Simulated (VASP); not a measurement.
# SiTe2 (Fm-3m) in VASP: further runs

The runs below take SiTe2 through single point, with PBEsol, PBE-based screened hybrid with 30 % exact exchange.

Everything below comes from runs of VASP 6.6.1. Logs are shortened: lines on timing, memory, paths and dates and some standing lists are left out, and cuts for length are marked.

## (1) The cell of the first run

Symmetry: Fm-3m, No. 225, cubic system. The conventional cell has a = 6.934 Å, b = 6.934 Å, c = 6.934 Å, α = 90.00°, β = 90.00°, γ = 90.00°. Si (site symmetry m-3m) has 8 Te at 3.00 Å within 4.0 Å. Within 4.0 Å of Te (site symmetry -43m) lie 4 Si at 3.00 Å and 6 Te at 3.47 Å.

## (2) Single point, PBEsol

INCAR reads:

```
PREC = Accurate
ENCUT = 500
EDIFF = 1E-6
ISMEAR = -1
SIGMA = 0.2
LREAL = False
LASPH = True
NELM = 120
ALGO = Normal
ISIF = 2
LWAVE = False
LCHARG = False
GGA = PS
NBANDS = 15
GGA_COMPAT = False
```

KPOINTS reads:

```
Automatic mesh
0
Gamma
  4 4 4
```

POSCAR reads:

```
SiTe2
1.0
    0.0000000000      3.4670962160      3.4670962160
    3.4670962160      0.0000000000      3.4670962160
    3.4670962160      3.4670962160      0.0000000000
Si Te
1 2
Direct
    0.0000000000      0.0000000000      0.0000000000
    0.2500000000      0.2500000000      0.2500000000
    0.7500000000      0.7500000000      0.7500000000
```

Potentials or basis: VASP PAW PBE potentials, release 64 (Si, Te).

Launch:

```bash
$ cat potpaw_PBE.64/Si/POTCAR potpaw_PBE.64/Te/POTCAR > POTCAR
$ mpirun -np 1 vasp_std > vasp.out
```

OUTCAR:

```text
PREC = Accurate
   ENCUT = 500
   EDIFF = 1E-6
   ISMEAR = -1
   LREAL = False
   LASPH = True
   NELM = 120
   ISIF = 2
   GGA = PS

 ion  position               nearest neighbor table
   1  0.000  0.000  0.000-   3 3.00   3 3.00   3 3.00   2 3.00   3 3.00   2 3.00   2 3.00   2 3.00

   2  0.250  0.250  0.250-   1 3.00   1 3.00   1 3.00   1 3.00   3 3.47   3 3.47   3 3.47   3 3.47
                             3 3.47   3 3.47
   3  0.750  0.750  0.750-   1 3.00   1 3.00   1 3.00   1 3.00   2 3.47   2 3.47   2 3.47   2 3.47
                             2 3.47   2 3.47

  LATTYP: Found a face centered cubic cell.
 ALAT       =     6.9341924320

  Lattice vectors:

 A1 = (   0.0000000000,   3.4670962160,   3.4670962160)
 A2 = (   3.4670962160,   0.0000000000,   3.4670962160)
 A3 = (   3.4670962160,   3.4670962160,   0.0000000000)

Analysis of symmetry for initial positions (statically):
=====================================================================
 Subroutine PRICEL returns:
 Original cell was already a primitive cell.

 Routine SETGRP: Setting up the symmetry group for a
 face centered cubic supercell.

 Subroutine GETGRP returns: Found 48 space group operations
 (whereof 48 operations were pure point group operations)
 out of a pool of 48 trial point group operations.

The static configuration has the point symmetry O_h .

Analysis of symmetry for dynamics (positions and initial velocities):
=====================================================================
 Subroutine PRICEL returns:
 Original cell was already a primitive cell.

 Routine SETGRP: Setting up the symmetry group for a
 face centered cubic supercell.

 Subroutine GETGRP returns: Found 48 space group operations
 (whereof 48 operations were pure point group operations)
 out of a pool of 48 trial point group operations.

The dynamic configuration has the point symmetry O_h .

 Subroutine INISYM returns: Found 48 space group operations
 (whereof 48 operations are pure point group operations),
 and found     1 'primitive' translations

----------------------------------------------------------------------------------------

                                     Primitive cell

  volume of cell :      83.3542

  direct lattice vectors                    reciprocal lattice vectors
     0.000000000  3.467096216  3.467096216    -0.144212900  0.144212900  0.144212900
     3.467096216  0.000000000  3.467096216     0.144212900 -0.144212900  0.144212900
     3.467096216  3.467096216  0.000000000     0.144212900  0.144212900 -0.144212900

  length of vectors
     4.903214491  4.903214491  4.903214491     0.249784070  0.249784070  0.249784070

  position of ions in fractional coordinates (direct lattice)
     0.000000000  0.000000000  0.000000000
     0.250000000  0.250000000  0.250000000
     0.750000000  0.750000000  0.750000000

  ion indices of the primitive-cell ions
   primitive index   ion index
                 1           1
                 2           2
                 3           3

----------------------------------------------------------------------------------------

 KPOINTS: Automatic mesh

Automatic generation of k-mesh.
 Grid dimensions read from file:
 generate k-points for:    4    4    4

 Generating k-lattice:

  Cartesian coordinates                     Fractional coordinates (reciprocal lattice)
    -0.036053225  0.036053225  0.036053225     0.250000000  0.000000000  0.000000000
     0.036053225 -0.036053225  0.036053225     0.000000000  0.250000000  0.000000000
     0.036053225  0.036053225 -0.036053225     0.000000000  0.000000000  0.250000000

  Length of vectors
     0.062446017  0.062446017  0.062446017

  Shift w.r.t. Gamma in fractional coordinates (k-lattice)
     0.000000000  0.000000000  0.000000000

 Subroutine IBZKPT returns following result:
 ===========================================

 Found      8 irreducible k-points:

 Following reciprocal coordinates:
            Coordinates               Weight
  0.000000  0.000000  0.000000      1.000000
  0.250000  0.000000  0.000000      8.000000
  0.500000  0.000000  0.000000      4.000000
  0.250000  0.250000  0.000000      6.000000
  0.500000  0.250000  0.000000     24.000000
 -0.250000  0.250000  0.000000     12.000000
  0.500000  0.500000  0.000000      3.000000
 -0.250000  0.500000  0.250000      6.000000
   k-points           NKPTS =      8   k-points in BZ     NKDIM =      8   number of bands    NBANDS=     15
   number of dos      NEDOS =    301   number of ions     NIONS =      3
   total plane-waves  NPLWV =  46656
   dimension x,y,z NGX =    36 NGY =   36 NGZ =   36
   dimension x,y,z NGXF=    72 NGYF=   72 NGZF=   72
   ions per type =               1   2
   NGX,Y,Z   is equivalent  to a cutoff of  12.21, 12.21, 12.21 a.u.
   NGXF,Y,Z  is equivalent  to a cutoff of  24.41, 24.41, 24.41 a.u.
 SYSTEM =  unknown system
   PREC   = accura    normal or accurate (medium, high low for compatibility)
   ISTART =      0    job   : 0-new  1-cont  2-samecut
   ICHARG =      2    charge: 1-file 2-atom 10-const
   ISPIN  =      1    spin polarized calculation?
   LNONCOLLINEAR =      F non collinear calculations
   LSORBIT =      F    spin-orbit coupling
   LASPH  =      T    aspherical Exc in radial PAW
   ENCUT  =  500.0 eV  36.75 Ry    6.06 a.u.   8.94  8.94  8.94*2*pi/ulx,y,z
   NELM   =    120;   NELMIN=  2; NELMDL= -5     # of ELM steps
   EDIFF  = 0.1E-05   stopping-criterion for ELM
   LREAL  =      F    real-space projection
   EDIFFG = 0.1E-04   stopping-criterion for IOM
   NSW    =      0    number of steps for IOM
   IBRION =     -1    ionic relax: 0-MD 1-quasi-New 2-CG
   NFREE  =      0    steps in history (QN), initial steepest desc. (CG)
   ISIF   =      2    stress and relaxation
   ISYM   =      2    0-nonsym 1-usesym 2-fastsym
   POTIM  = 0.5000    time-step for ionic-motion
   TEBEG  =    0.0;   TEEND  =   0.0 temperature during run
   PSTRESS=    0.0 pullay stress
   NELECT =      16.0000    total number of electrons
   NUPDOWN=      -1.0000    fix difference up-down
   EMIN   =  10.00;   EMAX   =-10.00  energy-range for DOS
   EFERMI =   0.00;   METHOD = LEGACY
   ISMEAR =    -1;   SIGMA  =   0.20  broadening in eV -4-tet -1-fermi 0-gaus
   EFERMI_NEDOS =   21; number of points for ismear=-14 and -15
   IALGO  =     38    algorithm
   IMIX   =      4    mixing-type and parameters
     AMIX     =   0.40;   BMIX     =  1.00
     AMIX_MAG =   1.60;   BMIX_MAG =  1.00
  volume/ion in A,a.u.               =      27.78       187.50
  Fermi-wavevector in a.u.,A,eV,Ry     =   0.944363  1.784587 12.133966  0.891821
  Thomas-Fermi vector in A             =   2.072160
   LORBIT       =      0    0 simple, 1 ext, 2 COOP (PROOUT), +10 PAW based schemes
   GGA     = PS    functional components
   LHFCALC =     F    Hartree Fock is set to
   AEXX    =    0.0000 exact exchange contribution
   IVDW    =     0    specifies the selected vdW correction
   LEPSILON=     F    determine dielectric tensor
   LRPA    =     F    only Hartree local field effects (RPA)
 non-spin polarized calculation
  energy-cutoff  :      500.00
  volume of cell :       83.35
 maximum number of plane-waves:      2148
   NGX = 17   NGY = 17   NGZ = 17

 number of electron      16.0000000 magnetization

 Free energy of the ion-electron system (eV)
  ---------------------------------------------------
  ext. energy  EPLUGINS =         0.00000000
  ---------------------------------------------------
  free energy    TOTEN  =       -11.74534463 eV

  energy without entropy =      -11.48825627  energy(sigma->0) =      -11.61680045

 E-fermi :   6.4534     XC(G=0):  -9.6081

 val. band max:        6.1759412070   @ k =  -0.2500   0.2500   0.0000
 cond. band min:       6.6360945973   @ k =   0.2500   0.0000   0.0000
 fundamental gap:      0.4601533903
 Fermi energy:         6.4533682055

 k-point     1 :       0.0000    0.0000    0.0000
  band No.  band energies     occupation
      1      -6.9761      2.00000
      2      -2.8933      2.00000
      3       2.0563      2.00000
      4       3.1260      2.00000
      5       3.1260      2.00000
      6       3.1260      2.00000
      7       4.5592      1.99985
      8       4.5592      1.99985
      9       4.5592      1.99985
     10       7.9279      0.00126
     11       7.9279      0.00126
     12       7.9279      0.00126
     13      10.6423      0.00000
     14      10.6423      0.00000
     15      12.1436      0.00000

 k-point     2 :       0.2500    0.0000    0.0000
  band No.  band energies     occupation
      1      -6.5063      2.00000
      2      -3.6217      2.00000
      3       0.5726      2.00000
      4       2.9272      2.00000
      5       2.9272      2.00000
      6       3.3636      2.00000
      7       4.4158      1.99992
      8       4.4158      1.99992
      9       6.6361      0.57251
     10       8.1491      0.00042
     11       8.1491      0.00042
     12       8.5271      0.00006
     13      12.5225      0.00000
     14      12.5225      0.00000
     15      13.1352      0.00000

 k-point     3 :       0.5000    0.0000    0.0000
  band No.  band energies     occupation
      1      -5.3384      2.00000
      2      -5.0663      2.00000
      3      -0.2154      2.00000
      4       2.8503      2.00000
      5       2.8503      2.00000
      6       3.7461      2.00000
      7       4.0313      1.99999
      8       4.0313      1.99999
      9       7.3704      0.02020
     10       9.4035      0.00000
     11       9.4035      0.00000
     12      10.2581      0.00000
     13      12.2264      0.00000
     14      12.2264      0.00000
     15      12.6912      0.00000

 k-point     4 :       0.2500    0.2500    0.0000
  band No.  band energies     occupation
      1      -6.3708      2.00000
      2      -3.5857      2.00000
      3      -0.0461      2.00000
      4       1.9228      2.00000
      5       1.9228      2.00000
      6       4.7595      1.99958
      7       5.2692      1.99465
      8       5.9593      1.84411
      9       5.9593      1.84411
     10       7.1405      0.06238
     11       9.2932      0.00000
     12       9.2932      0.00000
     13      11.3327      0.00000
     14      12.9532      0.00000
     15      13.7567      0.00000

 k-point     5 :       0.5000    0.2500    0.0000
  band No.  band energies     occupation
      1      -5.4621      2.00000
      2      -4.5040      2.00000
      3      -1.2767      2.00000
      4       1.7936      2.00000
      5       1.8453      2.00000
      6       4.5868      1.99982
      7       5.7677      1.93715
      8       5.7959      1.92798
      9       6.6718      0.50245
     10       9.3570      0.00000
     11       9.6480      0.00000
     12       9.7486      0.00000
     13      12.2984      0.00000
     14      12.7919      0.00000
     15      14.5526      0.00000

 k-point     6 :      -0.2500    0.2500    0.0000
  band No.  band energies     occupation
      1      -5.7839      2.00000
      2      -4.3268      2.00000
      3      -0.8517      2.00000
      4       2.2428      2.00000
      5       2.6244      2.00000
      6       3.7137      2.00000
      7       4.5910      1.99982
      8       6.1759      1.60027
      9       6.8885      0.20393
     10       8.1761      0.00036
     11       9.0034      0.00001
     12      10.4808      0.00000
     13      11.2346      0.00000
     14      13.3061      0.00000
     15      14.6149      0.00000

 k-point     7 :       0.5000    0.5000    0.0000
  band No.  band energies     occupation
      1      -5.3902      2.00000
      2      -4.0905      2.00000
      3      -2.0147      2.00000
      4       1.2812      2.00000
      5       1.2812      2.00000
      6       4.0971      1.99998
      7       7.1614      0.05637
      8       7.1614      0.05637
      9       8.3176      0.00018
     10       8.3466      0.00015
     11      10.1048      0.00000
     12      10.1048      0.00000
     13      11.8138      0.00000
     14      13.0747      0.00000
     15      13.8360      0.00000

 k-point     8 :      -0.2500    0.5000    0.2500
  band No.  band energies     occupation
      1      -4.8537      2.00000
      2      -4.8537      2.00000
      3      -1.9436      2.00000
      4       0.8452      2.00000
      5       3.4893      2.00000
      6       3.4893      2.00000
      7       5.3159      1.99325
      8       7.4586      0.01304
      9       7.8957      0.00147
     10       8.0122      0.00082
     11       9.8558      0.00000
     12       9.8558      0.00000
     13      13.1831      0.00000
     14      13.4108      0.00000
     15      14.0920      0.00000

------------------------ aborting loop because EDIFF is reached ----------------------------------------

  FORCE on cell =-STRESS in cart. coord.  units (eV):
  Direction    XX          YY          ZZ          XY          YZ          ZX
  --------------------------------------------------------------------------------------
  -------------------------------------------------------------------------------------
  Total       -0.9788143     -0.9788143     -0.9788143     -0.0000000      0.0000000      0.0000000
  in kB      -18.8140905    -18.8140905    -18.8140905     -0.0000000      0.0000000      0.0000000
  external PRESSURE =     -18.8140905 kB  Pullay stress =       0.0000000 kB

 VOLUME and BASIS-vectors are now :
 -----------------------------------------------------------------------------
  energy-cutoff  :      500.00
  volume of cell :       83.35
      direct lattice vectors                 reciprocal lattice vectors
     0.000000000  3.467096216  3.467096216    -0.144212900  0.144212900  0.144212900
     3.467096216  0.000000000  3.467096216     0.144212900 -0.144212900  0.144212900
     3.467096216  3.467096216  0.000000000     0.144212900  0.144212900 -0.144212900

 POSITION                                       TOTAL-FORCE (eV/Angst)
 -----------------------------------------------------------------------------------
      0.00000      0.00000      0.00000         0.000000      0.000000      0.000000
      1.73355      1.73355      1.73355        -0.000000     -0.000000     -0.000000
      5.20064      5.20064      5.20064         0.000000      0.000000      0.000000
 -----------------------------------------------------------------------------------
    total drift:                                0.000000      0.000000      0.000000

  FREE ENERGIE OF THE ION-ELECTRON SYSTEM (eV)
  ---------------------------------------------------
  free  energy   TOTEN  =       -11.7453446264 eV

  energy  without entropy=      -11.4882562670  energy(sigma->0) =      -11.61680045
```

It took 9.8 s on 1 thread of Intel Xeon 8481C, shared host; peak memory 0.2 GiB.

What came out:

```
Free energy            : -11.7453 eV
Pressure               : -1.9 GPa
Band gap on the k mesh : zero (bands 8 and 9 overlap by 2.90 eV)
```

Levels at points of the mesh, in eV from the Fermi level:
```
           k point  band 5  band 6  band 7  band 8  band 9  band 10  band 11  band 12
(0.00, 0.00, 0.00)   -3.33   -3.33   -1.89   -1.89   -1.89     1.47     1.47     1.47
(0.50, 0.00, 0.00)   -3.60   -2.71   -2.42   -2.42    0.92     2.95     2.95     3.80
(0.50, 0.50, 0.00)   -5.17   -2.36    0.71    0.71    1.86     1.89     3.65     3.65
```

Caveat: the k points lie up to 0.39 Å⁻¹ apart, too coarse for converged energies and pressures of a metal; the structure was generated, so it needn't be the stable form of SiTe2; the PAW data sets were made with another functional, which shifts forces and pressure a little; spin-orbit coupling is left out, which moves the levels of the heavy elements.

## (3) Single point, PBE-based screened hybrid with 30 % exact exchange

POSCAR is that of step 2.

INCAR.step1 reads:

```
PREC = Accurate
ENCUT = 400
EDIFF = 1E-5
ISMEAR = -1
SIGMA = 0.02
LREAL = F
LASPH = T
NELM = 120
ALGO = Normal
ISIF = 2
LWAVE = T
LCHARG = F
GGA = PE
NBANDS = 15
GGA_COMPAT = F
```

INCAR.step2 reads:

```
PREC = Accurate
ENCUT = 400
EDIFF = 1E-6
ISMEAR = -1
SIGMA = 0.02
LREAL = F
LASPH = T
NELM = 120
ALGO = Normal
ISIF = 2
LWAVE = F
LCHARG = F
GGA = PE
LHFCALC = T
AEXX = 0.3
HFSCREEN = 0.5
PRECFOCK = Normal
ISTART = 1
NBANDS = 15
GGA_COMPAT = F
```

KPOINTS reads:

```
regular mesh
0
Gamma
  4 4 4
```

Potentials or basis: VASP PAW PBE potentials, release 64 (Si, Te).

Launch:

```bash
$ cat potpaw_PBE.64/Si/POTCAR potpaw_PBE.64/Te/POTCAR > POTCAR
$ cp INCAR.step1 INCAR
$ mpirun -np 1 vasp_std > vasp.out
$ cp INCAR.step2 INCAR
$ mpirun -np 1 vasp_std > vasp.out
```

OUTCAR:

```text
PREC = Accurate
   ENCUT = 400
   EDIFF = 1E-6
   ISMEAR = -1
   LREAL = F
   LASPH = T
   NELM = 120
   ISIF = 2
   GGA = PE
   LHFCALC = T
   AEXX = 0.3
   HFSCREEN = 0.5
   PRECFOCK = Normal
   ISTART = 1

 ion  position               nearest neighbor table
   1  0.000  0.000  0.000-   3 3.00   3 3.00   3 3.00   2 3.00   3 3.00   2 3.00   2 3.00   2 3.00

[... 331 lines left out ...]
------------------------ aborting loop because EDIFF is reached ----------------------------------------

  FORCE on cell =-STRESS in cart. coord.  units (eV):
  Direction    XX          YY          ZZ          XY          YZ          ZX
  --------------------------------------------------------------------------------------
  -------------------------------------------------------------------------------------
  Total       -0.6020483     -0.6020483     -0.6020483     -0.0000000      0.0000000     -0.0000000
  in kB      -11.5721546    -11.5721546    -11.5721546     -0.0000000      0.0000000     -0.0000000
  external PRESSURE =     -11.5721546 kB  Pullay stress =       0.0000000 kB

 VOLUME and BASIS-vectors are now :
 -----------------------------------------------------------------------------
  energy-cutoff  :      400.00
  volume of cell :       83.35
      direct lattice vectors                 reciprocal lattice vectors
     0.000000000  3.467096216  3.467096216    -0.144212900  0.144212900  0.144212900
     3.467096216  0.000000000  3.467096216     0.144212900 -0.144212900  0.144212900
     3.467096216  3.467096216  0.000000000     0.144212900  0.144212900 -0.144212900

 POSITION                                       TOTAL-FORCE (eV/Angst)
 -----------------------------------------------------------------------------------
      0.00000      0.00000      0.00000         0.000000     -0.000000     -0.000000
      1.73355      1.73355      1.73355        -0.000000      0.000000      0.000000
      5.20064      5.20064      5.20064        -0.000000      0.000000      0.000000
 -----------------------------------------------------------------------------------
    total drift:                               -0.000053     -0.000017      0.000031

  FREE ENERGIE OF THE ION-ELECTRON SYSTEM (eV)
  ---------------------------------------------------
  free  energy   TOTEN  =       -11.6843485020 eV

  energy  without entropy=      -11.6760185823  energy(sigma->0) =      -11.68018354
```

It took 10 min on 1 thread of Intel Xeon (Emerald Rapids), shared host; peak memory 0.28 GiB.

Results:

```yaml
Free_energy: -11.6843 eV
Pressure: -1.2 GPa
Band_gap_on_the_k_mesh: zero (bands 8 and 9 overlap by 3.07 eV)
```

Caveat: the k points lie up to 0.39 Å⁻¹ apart, too coarse for converged energies and pressures of a metal; the structure was generated, so it needn't be the stable form of SiTe2; the PAW data sets were made with another functional, which shifts forces and pressure a little; spin-orbit coupling is left out, which moves the levels of the heavy elements.

The gap in the log of VASP goes by the Fermi energy; the results here count the filled bands.